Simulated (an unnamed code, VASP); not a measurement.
# Si13C14 (C_Si): VASP beside the unnamed code

Wanted: the spread between two codes on one cell, functional and k mesh. Of the first pair: The cell is taken from a series of runs on this material, whose earlier steps may have relaxed, scaled, displaced or heated it; both programs get it as it stands.

Main program and level: unnamed code; plane waves, with VASP 6.6.1 beside it; r2SCAN.

## Step 1: The starting structure

The cell holds 54 atoms: 26 Si and 28 C. Its edges and angles: a = 9.242 Å, b = 9.242 Å, c = 9.242 Å, α = 60.0°, β = 60.0°, γ = 60.0°. It derives from SiC (SiC (F-43m)). Nearest the centre at fractional (0.333, 0.667, 0.667): C44 at 0.01 Å, C45 at 1.69 Å, C43 at 1.70 Å, C35 at 1.70 Å, C41 at 1.71 Å, Si12 at 3.04 Å, Si26 at 3.04 Å, Si11 at 3.04 Å. The cell carries charge −2.

Structure file:

```
Si C
1.0
     0.00000    6.53484    6.53484
     6.53484    0.00000    6.53484
     6.53484    6.53484    0.00000
Si C
26 28
Direct
  0.99982 0.99902 0.99978
  0.99943 0.99987 0.33295
  0.00480 0.99626 0.66570
  0.99943 0.33219 0.00063
  0.99948 0.33222 0.33300
  0.99970 0.33244 0.66655
  0.00478 0.66494 0.99703
  0.99969 0.66579 0.33320
  0.00481 0.66449 0.66525
  0.33364 0.99887 0.99964
  0.33219 0.99626 0.33831
  0.33171 0.99684 0.66523
  0.33217 0.33756 0.99704
  0.33303 0.33244 0.33322
  0.33173 0.33760 0.66525
  0.33171 0.66445 0.99763
  0.33174 0.66449 0.33833
  0.66612 0.99888 0.99964
  0.66627 0.99902 0.33334
  0.66613 0.99887 0.66715
  0.66627 0.33257 0.99979
  0.66712 0.33219 0.33295
  0.66352 0.33756 0.66569
  0.66612 0.66639 0.99964
  0.66352 0.66494 0.33830
  0.66411 0.66445 0.66523
  0.08332 0.08235 0.08311
  0.08302 0.08273 0.41653
  0.08280 0.08316 0.75005
  0.08302 0.41577 0.08350
  0.08296 0.41571 0.41648
  0.08284 0.41560 0.75008
  0.08280 0.74928 0.08393
  0.08285 0.74931 0.41636
  0.10763 0.74111 0.74191
  0.41608 0.08271 0.08349
  0.41654 0.08316 0.41632
  0.41625 0.08275 0.74977
  0.41654 0.41555 0.08393
  0.41656 0.41560 0.41635
  0.40835 0.44049 0.74187
  0.41626 0.74901 0.08350
  0.40839 0.74111 0.44115
  0.33296 0.66582 0.66648
  0.40824 0.74094 0.74176
  0.74964 0.08239 0.08316
  0.74959 0.08235 0.41684
  0.74997 0.08271 0.74959
  0.74959 0.41608 0.08311
  0.74998 0.41577 0.41654
  0.75042 0.41555 0.75006
  0.74996 0.74883 0.08348
  0.75042 0.74928 0.41632
  0.74999 0.74901 0.74977
```

## Step 2: unnamed code: single point, r2SCAN, pair 1

The unnamed code runs on its default PAW (the set named soft_2) files.

A single point takes one fixed geometry, so differences don't come from the geometry; what else differs is listed under the comparison.

Input file input.yaml:

```yaml
crystal:
  checkpoint: "../qm2.relax.run"
  host: checkpoint
total_charge: -2
basis:
  ecutwfc: 500
  xc_grid: 2
hamiltonian:
  xc: r2scan
kpoints:
  mp_grid: { grid: [2, 2, 2], shift: [0.5, 0.5, 0.5] }
scf:
  occupations: { method: fixed }
  max_iter: 60
output:
  forces: true
  eigenvalues: true
  charged_corrections:
    epsilon: 7.01
    static_epsilon: 10.34
    defect_position: [0.333333, 0.666667, 0.666667]
  eigenstates: { localisation: true }
  populations: true
  band_densities: [{ bands: [v1, v1] }, { bands: [c1, c1] }]
  write_density: true
  write_potential: true
  volumetric_format: npy
  elf: true
checkpoint:
  read: "../qm2.relax.run"
  write: "../qm2.point.run"
  compress: false
  write_wavefunctions: false
  write_every: 100000
```

Command:

```
> dft run input.yaml --threads 4 --pin off --max-ram 7536MiB --backend cpu --events-out ev --progress --plain --runs-dir out
```

Numbers of over 12 decimals in the logs are rounded to 6 here.

Log:

```text
crystal.checkpoint: the structure is that of <dir>, a `relax` run, at its step 5: its result, under r2scan at a charge of -2 e; 54 atoms read, 0 with a starting moment; crystal.structure_sha256 for this input is
Engine: dft, aarch64-unknown-linux-gnu
Pseudopotentials: kind: paw
Pseudopotential: Si, paw, valence charge 4, recommended cutoff 500 eV (meta_gga), Si.paw
Pseudopotential: C, paw, valence charge 4, recommended cutoff 500 eV (meta_gga), C.paw
Functional definition: r2SCAN
  parameter k0 = 0.174
  parameter k1 = 0.065
  parameter a1 = 4.9479
  exchange = r2scan_x(k0 = k0, k1 = k1, a1 = a1)
  correlation = r2scan_c
Crystal: 54 atoms, lattice volume = 558.130 Å³
Basis set: ecut = 500 eV, 14163 PW (Γ), exchange–correlation on 144×144×144 points (8 copies of the dense FFT grid, shifted against one another)
Bands: 163, of which v1, the nominal top of the filled ones, is band 109 counted from 1 (108 counted from 0)
Symmetry: 1 space group operations
Space group: P1 (ITA 1), of the structure as read, at distance tolerance 8.2e-5 Å
k-points: 4 of 8 (time reversal used)
Non-local potential: Si, projectors of the file, l = 0: 2, l = 1: 2, l = 2: 2
Non-local potential: C, projectors of the file, l = 0: 2, l = 1: 2, l = 2: 1
PAW form: soft (Blöchl's): semilocal exchange-correlation on the pseudo side does not see the compensation charge
PAW frozen core: Si, regenerated for the run's functional (the file was generated under x = pbe(κ = 0.804, μ = 0.219515), c = pbe(β = 0.066725))
PAW frozen core: C, regenerated for the run's functional (the file was generated under x = pbe(κ = 0.804, μ = 0.219515), c = pbe(β = 0.066725))
PAW one-centre angular grid: Si, 302 points (default); XC on 160 Gauss nodes
PAW one-centre angular grid: C, 302 points (default); XC on 239 of its mesh's 2573 points in the sphere
Initial density: read from a saved state, or passed on in memory by an earlier SCF of this step, an earlier step, the calling program or the single point that the run made first
Initial wavefunctions: those read from a saved state, or passed on in memory by an earlier step or the calling program
Functional: x = r2scan, c = r2scan; τ floored in thin density (d = 2e-4 eV/Å³)
SCF iter   1: F=—  HF=-23651.372904 eV  |F-HF|=—  |Δ(HF+E_count)|=         —  Δρ=2.43e-6  dr2=2.86e-8  dr2_τ=9.61e-10  ethr=4.15e-11  ⟨swp⟩=3.0  Hψ=1531  notcnv=0
preconditioner: auto → Resta (q_TF=auto, 2.333 Å⁻¹)  ε∞=4.3  [insulator: Δε(μ)=0.096 eV  Ē_g=12.727 eV  n_scr=112 (ndim 8)  ℏωp=23.2 eV  f_vac=0.000  ε∞_Penn≈4.3]
SCF iter   2: F=-23651.372904 eV  HF=-23651.372904 eV  |F-HF|=5.07e-9  |Δ(HF+E_count)|=   8.67e-9  Δρ=1.52e-6  dr2=1.17e-8  dr2_τ=2.02e-10  ethr=1.31e-11  ⟨swp⟩=7.0  Hψ=3150  notcnv=0
SCF 1 converged in 2 iterations: F = -23651.372904 eV  dr2 = 1.17e-8
  greatest PAW one-centre occupation: 0.664 electrons in one spin orbital (limit 2), on the C atom at site 9 (counted from 0), in its partial waves of l = 0
SCF converged after 2 iterations
Free energy (F): -23651.372904 eV
Harris-Foulkes:  -23651.372904 eV  (|F-HF|=5.07e-9)
Internal energy: -23651.372904 eV  (E = F + TS)
E sigma→0 (E₀):  -23651.372904 eV
Fermi energy:    11.945116 eV
--- Per-component energies (eV) ---
  E_band       = 666.133085
  E_kinetic    = 3721.593642
  E_local      = -2884.563922  (includes V_loc(G=0)·N_el)
  E_nonlocal   = 1364.203546
  E_hartree    = 896.598243
  E_xc         = -2741.791662
  E_vxc        = -3233.376042  (∫ρ·V_xc dr)
  E_paw        = -16327.345303  (= ΣΔE_a)
  E_vpaw       = -248.413357  (= ΣTr[D̂ρ^β])
  E_aug_tail   = 0.000219  (compensation charges beyond the density's cutoff)
  E_vtau       = 153.492564  (kinetic-family band-sum trace: ∫τ·v_τ [+ j·A + Jᵃ·Aᵃ] dr)
  E_ewald      = -7677.386744
  E_core_change = -2.680922  (= ΣΔE_core)
  E_smearing   = -0.000000  (= −TS)
  E_closure    = 0.000000  (closes the sum)
  E_deformation_potential = -35.717742  (in the stress; not in F)
  Σ components = -23651.372904   (vs F -23651.372904, Δ=0.00e0)
--- Forces (eV/Å), atoms counted from 1 ---
  atom   1  Si    -0.00185329     0.00264485     0.00230543
  atom   2  C     -0.00151919    -0.00140022    -0.00076097
  atom   3  Si    -0.00156759     0.00037298    -0.00061708
  atom   4  C      0.00023267     0.00462025    -0.00174403
  atom   5  Si    -0.00224818     0.00128127    -0.00021869
  atom   6  C     -0.00257602     0.00031205     0.00076499
  atom   7  Si     0.00120120     0.00113310     0.00080626
  atom   8  C      0.00045920    -0.00213055     0.00010204
  atom   9  Si     0.00204392    -0.00012108     0.00269661
  atom  10  C     -0.00091136    -0.00042777    -0.00090958
  atom  11  Si    -0.00168902    -0.00113015    -0.00250194
  atom  12  C      0.00030892     0.00262771     0.00516058
  atom  13  Si    -0.00369509     0.00312373     0.00210517
[...]
atom  47  Si     0.00204054    -0.00273420    -0.00395302
  atom  48  C      0.00006218    -0.00310686     0.00159258
  atom  49  Si     0.00244124    -0.00142268     0.00136036
  atom  50  C     -0.00023135    -0.00252281    -0.00032160
  atom  51  Si     0.00233288     0.00057184    -0.00336533
  atom  52  C      0.00079408     0.00142648    -0.00153826
  atom  53  Si     0.00319433    -0.00414140    -0.00355157
  atom  54  C     -0.00190896    -0.00097557     0.00168503
  max |Σ_I F_I| component: 5.05e-3 eV/Å
--- Charged-cell corrections in eV (Makov–Payne, q = -2.000 e, ε = 7.010 of the electrons, 10.340 with the ions) ---
  F (periodic)     = -23651.372904  (uncorrected; the corrections below are reported, never added to it)
  E_corr1          = +1.441202  (monopole, q²α_M/2εL)
  F Makov-Payne    = n/a  (the rows are of the electrons' constant alone; dft place-levels tells what screens the charge)
  no potential alignment in this run, which stands beside a crystal: run the host's input off dft write-host-input, and read the two finished runs by dft place-levels (neither reads a slab, a wire or a sheet, whose cell leaves a vacuum)
--- Band table (eV) ---
  k-point 0: bands = [... 105 lower, 8.5957, 9.1362, 9.1366, 11.9451, 12.0408, 12.0410, 12.2827, 12.8103, ... 50 higher]
  k-point 1: bands = [... 105 lower, 8.5463, 8.7915, 8.9988, 11.3890, 12.5364, 12.6537, 13.0117, 13.2137, ... 50 higher]
  k-point 2: bands = [... 105 lower, 8.5462, 8.7915, 8.9988, 11.3890, 12.5362, 12.6538, 13.0117, 13.2138, ... 50 higher]
  k-point 3: bands = [... 105 lower, 8.5465, 8.7915, 8.9990, 11.3890, 12.5365, 12.6537, 13.0118, 13.2137, ... 50 higher]
--- Löwdin populations: 54 sites ---
  site symbol       q [e]
     0     Si      2.9355
     1      C      5.0432
     2     Si      2.9372
     3      C      5.0415
     4     Si      2.9697
     5      C      5.0392
     6     Si      2.9372
     7      C      5.0415
     8     Si      2.9366
     9      C      5.0523
    10     Si      2.9354
    11      C      5.0416
    12     Si      2.9696
    13      C      5.0392
    14     Si      2.9354
    15      C      5.0416
    16     Si      2.9671
    17      C      4.7502
    18     Si      2.9453
    19      C      5.0268
    20     Si      2.9696
    21      C      5.0392
    22     Si      2.9679
    23      C      5.0248
[...]
46     Si      2.9698
    47      C      5.0392
    48     Si      2.9453
    49      C      5.0269
    50     Si      2.9696
    51      C      5.0392
    52     Si      2.9677
    53      C      5.0249
  spilling = 0.011187 (of n_electrons = 218.000000)
--- Band densities, each state counted as filled ---
  window                                       electrons  max residual (eV)  cut levels
  bands: [v1, v1]                               2.000000             1.1e-9           0
  bands: [c1, c1]                               2.000000             1.8e-5           1
```

Elapsed: 25 s, on 4 threads of Arm Neoverse V1, shared host; peak memory 2.4 GiB.

## Step 3: VASP: single point, r2SCAN, pair 1

The same cell, functional and mesh now go to VASP, with its own data sets.

Lines of VASP's logs that name or quote its potential files are left out.

Input file INCAR:

```
SYSTEM = Si13C14
PREC = Accurate
ENCUT = 580
EDIFF = 1E-06
NELM = 120
ISMEAR = 0
SIGMA = 0.01
LREAL = Auto
ALGO = Normal
METAGGA = R2SCAN
LASPH = .TRUE.
NELECT = 218
NBANDS = 152
LORBIT = 11
LWAVE = .FALSE.
LCHARG = .FALSE.
ISIF = 2
ISYM = 0
GGA_COMPAT = .FALSE.
LMIXTAU = .TRUE.
KPAR = 4
```

Input file POSCAR:

```
Si13C14
1.0
    0.0000000000      6.5348422423      6.5348422423
    6.5348422423      0.0000000000      6.5348422423
    6.5348422423      6.5348422423      0.0000000000
Si C
26 28
Direct
    0.9998220395      0.9990155630      0.9997840852
    0.9994336862      0.9998729243      0.3329496082
    0.0047967438      0.9962576950      0.6657044250
    0.9994340774      0.3321894224      0.0006326028
    0.9994791945      0.3322168671      0.3329951166
    0.9996995180      0.3324351305      0.6665471375
    0.0047841088      0.6649436340      0.9970311535
    0.9996888970      0.6657903722      0.3332048192
    0.0048118691      0.6644919214      0.6652528456
    0.3336373218      0.9988749044      0.9996449761
    0.3321885028      0.9962576950      0.3383126659
    0.3317128833      0.9968381221      0.6652288054
    0.3321718591      0.3375644420      0.9970367168
    0.3330312154      0.3324351305      0.3332154400
    0.3317297625      0.3375985475      0.6652456846
    0.3317100069      0.6644467307      0.9976298260
    0.3317369236      0.6644919214      0.3383277912
    0.6661241700      0.9988776990      0.9996400921
    0.6662681630      0.9990155630      0.3333379616
    0.6661290540      0.9988749044      0.6671532439
    0.6662709962      0.3325742202      0.9997869184
    0.6671166807      0.3321894224      0.3329499995
    0.6635207946      0.3375644420      0.6656877812
    0.6661243652      0.6663870757      0.9996402874
    0.6635152314      0.6649436340      0.3383000309
    0.6641139038      0.6644467307      0.6652259290
    0.0833217288      0.0823485409      0.0831096584
    0.0830157998      0.0827338605      0.4165317219
    0.0828049332      0.0831561049      0.7500522906
    0.0830207812      0.4157709048      0.0835003264
    0.0829606894      0.4157138281      0.4164766116
    0.0828366750      0.4156039480      0.7500776568
    0.0827996039      0.7492791185      0.0839310422
    0.0828464825      0.7493065871      0.4163624046
    0.1076339526      0.7411114221      0.7419060732
    0.4160769843      0.0827123011      0.0834877876
    0.4165363685      0.0831561049      0.4163208554
    0.4162514970      0.0827536008      0.7497674191
    0.4165400301      0.4155473966      0.0839325444
    0.4165617347      0.4156039480      0.4163525971
    0.4083523331      0.4404921005      0.7418682552
    0.4162562345      0.7490103129      0.0835023981
    0.4083901512      0.7411114221      0.4411498748
    0.3329630565      0.6658166668      0.6664789786
    0.4082446072      0.7409363376      0.7417605292
    0.7496410664      0.0823918156      0.0831569885
    0.7495937363      0.0823485409      0.4168376509
    0.7499718655      0.0827123011      0.7495929064
    0.7495937777      0.4160802793      0.0831096998
    0.7499844042      0.4157709048      0.4165367034
    0.7504166222      0.4155473966      0.7500559523
    0.7499643532      0.7488279018      0.0834802753
    0.7504151201      0.7492791185      0.4163155260
    0.7499864760      0.7490103129      0.7497721566
```

Input file KPOINTS:

```
Points of the shifted mesh
8
Reciprocal
 0.2500000000  0.2500000000  0.2500000000 1
 0.2500000000  0.2500000000  0.7500000000 1
 0.2500000000  0.7500000000  0.2500000000 1
 0.2500000000  0.7500000000  0.7500000000 1
 0.7500000000  0.2500000000  0.2500000000 1
 0.7500000000  0.2500000000  0.7500000000 1
 0.7500000000  0.7500000000  0.2500000000 1
 0.7500000000  0.7500000000  0.7500000000 1
```

The projector-augmented-wave data sets are Si and C (PBE family, release 64).

Command:

```
> mpirun -np 8 vasp_std
```

Log:

```text
[banner, memory and clock lines left out]
running    8 mpi-ranks, on    1 nodes
[...]
|                                                                             |
|           W    W    AA    RRRRR   N    N  II  N    N   GGGG   !!!           |
|           W    W   A  A   R    R  NN   N  II  NN   N  G    G  !!!           |
|           W    W  A    A  R    R  N N  N  II  N N  N  G       !!!           |
|           W WW W  AAAAAA  RRRRR   N  N N  II  N  N N  G  GGG   !            |
|           WW  WW  A    A  R   R   N   NN  II  N   NN  G    G                |
|           W    W  A    A  R    R  N    N  II  N    N   GGGG   !!!           |
|                                                                             |
|     For optimal performance we recommend to set                             |
|       NCORE = 2 up to number-of-cores-per-socket                            |
|     NCORE specifies how many cores store one orbital (NPAR=cpu/NCORE).      |
|     This setting can greatly improve the performance of VASP for DFT.       |
[...]
DAV:   5    -0.579141213885E+03   -0.38906E-01   -0.38859E-01  2976   0.143E+00BRMIX: very serious problems
 the old and the new charge density differ
 old charge density:   216.00000 new  218.00000
BRMIX: very serious problems
 the old and the new charge density differ
 old charge density:   216.00000 new  218.00000
BRMIX: very serious problems
 the old and the new charge density differ
 old charge density:   216.00000 new  218.00000
BRMIX: very serious problems
 the old and the new charge density differ
 old charge density:   216.00000 new  218.00000
    0.463E+01
DAV:   6    -0.518492731056E+03    0.60648E+02   -0.13909E+02  2776   0.226E+01    0.263E+01
DAV:   7    -0.491672609585E+03    0.26820E+02   -0.11093E+01  2832   0.822E+00    0.107E+01
DAV:   8    -0.494833843646E+03   -0.31612E+01   -0.12418E+01  2856   0.857E+00    0.587E+00
DAV:   9    -0.497247157625E+03   -0.24133E+01   -0.29977E+00  2736   0.495E+00    0.198E+00
[...]
DAV:  26    -0.498590655803E+03    0.15095E-04   -0.56420E-05  2992   0.191E-02    0.378E-02
DAV:  27    -0.498590654354E+03    0.14492E-05   -0.77267E-06  2992   0.705E-03    0.110E-02
DAV:  28    -0.498590654329E+03    0.24676E-07   -0.25102E-07  1496   0.147E-03
   1 F= -.49859065E+03 E0= -.49859065E+03  d E =-.204310E-11
```

From OUTCAR (step 3):

```text
  Total        8.3474498      8.3489320      8.3461808     -1.8508765     -1.8451844     -1.8525274
  in kB       23.9623318     23.9665868     23.9586892     -5.3131576     -5.2968180     -5.3178967
  external PRESSURE =      23.9625359 kB  Pullay stress =       0.0000000 kB

 POSITION                                       TOTAL-FORCE (eV/Angst)
 -----------------------------------------------------------------------------------
     13.06184     13.06711     13.06209        -0.005838      0.002220     -0.001318
      8.70978      8.70691     13.06515        -0.003422     -0.001428     -0.001373
     10.86066      4.38162      6.54173        -0.000168      0.000279      0.005091
      2.17494      6.53528      8.70195        -0.001265     -0.000855      0.000582
      4.34706      8.70751      8.70242         0.002611     -0.000757      0.002436
      6.52819     10.88866      8.70529         0.002379      0.001827     -0.004958
     10.86074      6.54670      4.37657        -0.001633      0.007123      0.002001
      6.52828      8.71025     10.88364         0.001374     -0.003245      0.000469
      8.68967      4.37877      4.37379        -0.003868     -0.002633     -0.003252
     13.06001      8.71279      8.70776        -0.000733     -0.003309     -0.002407
      8.72121      4.38162      8.68119         0.002736      0.001501      0.000304
     10.86135      6.51486      8.68187        -0.002336     -0.002654      0.001046
      8.72141      8.68617      4.37662         0.001301     -0.001026      0.005627
      4.34992      4.35382      4.34872        -0.000849      0.001275      0.001038
[...]
-----------------------------------------------------------------------------------
    total drift:                               -0.012029     -0.000896     -0.008164

  FREE ENERGIE OF THE ION-ELECTRON SYSTEM (eV)
  ---------------------------------------------------
  free  energy   TOTEN  =      -498.5906543293 eV

  energy  without entropy=     -498.5906543293  energy(sigma->0) =     -498.59065433

[... 1 further part left out ...]
```

The run ends at a pressure of 2.40 GPa, with forces up to 0.031 eV/Å.

## Step 4: Side by side

Known differences besides the potentials themselves: VASP keeps PBE cores, the unnamed code makes them for the functional; fixed occupations in the unnamed code, narrow Gaussian smearing in VASP; the cutoff is 500 eV in the unnamed code and 580 eV in VASP (PREC = Accurate, projectors in real space). Total energies have different zeros and are not compared.

Compared:

```csv
quantity,unnamed code,VASP,difference
gap on the k mesh (eV),0.096,0.095,+0.001
```

The largest component of a force difference here is 19 meV/Å. A gap on the mesh is an upper bound, since the band edges may lie between its points. The cell carries a charge of -2 e against a uniform background, so its pressure also hangs on how the neutralising background is counted, and in a defect's cell a gap may be the spacing between its levels.

[end of part 1 of 3]

[Lines on the potential files, build, host, timing and source positions are cut from VASP's logs without a mark.]

[Logs are printed without paths, hosts, clocks, repeated set-up lines and the standing remarks that a program may print on its own settings, such as how far it seeks lower states.]

[Hosts, paths, dates, database ids (printed as entryN), source tags and the programs' standing remarks are cut or masked in the printed files.]

[VASP runs that did not converge can be left out without a line of their own.]
